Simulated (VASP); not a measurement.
All values below come from LDA (Ceperley-Alder, Perdew-Zunger), VASP's LDA PAW potentials (set 64) (plane waves; VASP).

Input for VASP

**KPOINTS_OPT**
```
k-points along high-symmetry lines
11
Line-mode
Reciprocal
  0.000000   0.000000   0.000000 ! GAMMA
  0.000000   0.500000   0.000000 ! X

  0.000000   0.500000   0.000000 ! X
  0.500000   0.500000   0.000000 ! M

  0.500000   0.500000   0.000000 ! M
  0.000000   0.000000   0.000000 ! GAMMA

  0.000000   0.000000   0.000000 ! GAMMA
  0.000000   0.000000   0.500000 ! Z

  0.000000   0.000000   0.500000 ! Z
  0.000000   0.500000   0.500000 ! R

  0.000000   0.500000   0.500000 ! R
  0.500000   0.500000   0.500000 ! A

  0.500000   0.500000   0.500000 ! A
  0.000000   0.000000   0.500000 ! Z

  0.000000   0.500000   0.000000 ! X
  0.000000   0.500000   0.500000 ! R

  0.500000   0.500000   0.000000 ! M
  0.500000   0.500000   0.500000 ! A
```

**POSCAR**
```
SnO
1
    3.7675918316     0.0000000000     0.0000000000
    0.0000000000     3.7675918316     0.0000000000
    0.0000000000    -0.0000000000     4.6460587012
Sn O
2 2
Direct
  0.5000000000   0.0000000000   0.7524704552
  0.0000000000   0.5000000000   0.2475295448
  0.5000000000   0.5000000000   0.0000000000
  0.0000000000   0.0000000000   0.0000000000
```

### INCAR
```
# general
SYSTEM   =  SnO
PREC     =  Accurate
ENCUT    =  520   # plane-wave cut-off (eV)
LREAL    =  .False.
LASPH    =  .True.

# electronic loop
EDIFF    =  1E-7   # SCF stop (eV)
NELM     =  100   # most electronic steps
ALGO     =  Normal
LMAXMIX  =  4   # l cut-off of mixed one-centre charges

# smearing
ISMEAR   =  0   # Gaussian
SIGMA    =  0.05   # width (eV)

# ions
ISIF     =  2   # forces and stress, cell fixed

# output
LWAVE    =  .True.
LCHARG   =  .False.
LORBIT   =  11   # lm-projected
```

File KPOINTS:
```
Automatic
0
gamma
 9 9 8
0 0 0
```

POTCAR, in this order: Sn_d O (LDA.64 set). Program: vasp_std.

The run wrote:

OUTCAR:
```
 ion  position               nearest neighbor table
   1  0.500  0.000  0.752-   3 2.21   4 2.21   3 2.21   4 2.21   2 3.52   2 3.52   2 3.52   2 3.52
                             2 3.55   2 3.55   2 3.55   2 3.55
   2  0.000  0.500  0.248-   3 2.21   4 2.21   4 2.21   3 2.21   1 3.52   1 3.52   1 3.52   1 3.52
                             1 3.55   1 3.55   1 3.55   1 3.55
   3  0.500  0.500  0.000-   1 2.21   2 2.21   1 2.21   2 2.21
   4  0.000  0.000  0.000-   1 2.21   2 2.21   2 2.21   1 2.21
  LATTYP: Found a simple tetragonal cell.
 ALAT       =     3.7675918316
 C/A-ratio  =     1.2331640233
 Subroutine PRICEL returns:
 Original cell was already a primitive cell.
 Subroutine GETGRP returns: Found 16 space group operations
The static configuration has the point symmetry D_2d.
 The point group associated with its full space group is D_4h.
The dynamic configuration has the point symmetry D_2d.
 Subroutine INISYM returns: Found 16 space group operations
 Subroutine IBZKPT returns following result:
 Found     75 irreducible k-points:

 Following reciprocal coordinates:
            Coordinates               Weight
  0.000000  0.000000  0.000000      1.000000
  0.111111  0.000000  0.000000      4.000000
  0.222222  0.000000  0.000000      4.000000
...
```

### OSZICAR
```
       N       E                     dE             d eps       ncg     rms          rms(c)
DAV:   1     0.399222512596E+03    0.39922E+03   -0.20753E+04  3672   0.262E+03
DAV:   2     0.252220932734E+02   -0.37400E+03   -0.36746E+03  3904   0.583E+02
DAV:   3    -0.272264812946E+02   -0.52449E+02   -0.51777E+02  4336   0.194E+02
DAV:   4    -0.292108033237E+02   -0.19843E+01   -0.19826E+01  4040   0.418E+01
DAV:   5    -0.292682125389E+02   -0.57409E-01   -0.57402E-01  4736   0.722E+00    0.114E+01
DAV:   6    -0.258229431579E+02    0.34453E+01   -0.22917E+01  6104   0.524E+01    0.480E+00
DAV:   7    -0.257817922005E+02    0.41151E-01   -0.21426E+00  4160   0.984E+00    0.250E+00
DAV:   8    -0.257555312299E+02    0.26261E-01   -0.56864E-01  5456   0.553E+00    0.101E+00
DAV:   9    -0.257310051390E+02    0.24526E-01   -0.15714E-01  5552   0.405E+00    0.230E-01
DAV:  10    -0.257324231299E+02   -0.14180E-02   -0.16486E-02  5224   0.116E+00    0.177E-01
DAV:  11    -0.257316639256E+02    0.75920E-03   -0.40098E-03  5696   0.650E-01    0.247E-02
DAV:  12    -0.257317128049E+02   -0.48879E-04   -0.54175E-04  3832   0.144E-01    0.312E-02
DAV:  13    -0.257317060343E+02    0.67706E-05   -0.43097E-05  5536   0.845E-02    0.492E-03
DAV:  14    -0.257317062345E+02   -0.20025E-06   -0.30881E-06  4720   0.181E-02    0.415E-03
DAV:  15    -0.257317059687E+02    0.26580E-06   -0.10024E-06  5048   0.836E-03    0.210E-03
DAV:  16    -0.257317059278E+02    0.40957E-07   -0.13399E-07  2416   0.350E-03
   1 F= -.25731706E+02 E0= -.25731500E+02  d E =-.411623E-03
       N       E                     dE             ncg
       N       E                     dE             ncg
```

**OUTCAR**
```
------------------------ aborting loop because EDIFF is reached ----------------------------------------
  FORCE on cell =-STRESS in cart. coord.  units (eV):
  Direction    XX          YY          ZZ          XY          YZ          ZX
  --------------------------------------------------------------------------------------
  Total       -0.0065931     -0.0065931     -0.0294011      0.0000000      0.0000000      0.0000000
  in kB       -0.1601722     -0.1601722     -0.7142694      0.0000000      0.0000000      0.0000000
  external PRESSURE =      -0.3448712 kB  Pullay stress =       0.0000000 kB
  volume of cell :       65.95
      direct lattice vectors                 reciprocal lattice vectors
     3.767591832  0.000000000  0.000000000     0.265421533  0.000000000  0.000000000
     0.000000000  3.767591832  0.000000000     0.000000000  0.265421533  0.000000000
     0.000000000  0.000000000  4.646058701     0.000000000  0.000000000  0.215236196
 POSITION                                       TOTAL-FORCE (eV/Angst)
 -----------------------------------------------------------------------------------
      1.88380      0.00000      3.49602         0.000000      0.000000      0.003010
      0.00000      1.88380      1.15004        -0.000000      0.000000     -0.003010
      1.88380      1.88380      0.00000         0.000000      0.000000      0.000000
      0.00000      0.00000      0.00000         0.000000     -0.000000      0.000000
 -----------------------------------------------------------------------------------
    total drift:                                0.000000      0.000000      0.000000
  FREE ENERGIE OF THE ION-ELECTRON SYSTEM (eV)
  ---------------------------------------------------
  free  energy   TOTEN  =       -25.7317059278 eV

  energy  without entropy=      -25.7312943052  energy(sigma->0) =      -25.73150012

 total charge

# of ion       s       p       d       tot
------------------------------------------
    1        1.254   0.841  10.091  12.186
    2        1.254   0.841  10.091  12.186
    3        1.566   3.430   0.000   4.996
    4        1.566   3.430   0.000   4.996
--------------------------------------------------
tot          5.640   8.543  20.182  34.364
```
(Selected blocks of OUTCAR.)

The compound is SnO in the litharge structure. It was relaxed first, which changed the volume by -6 %.
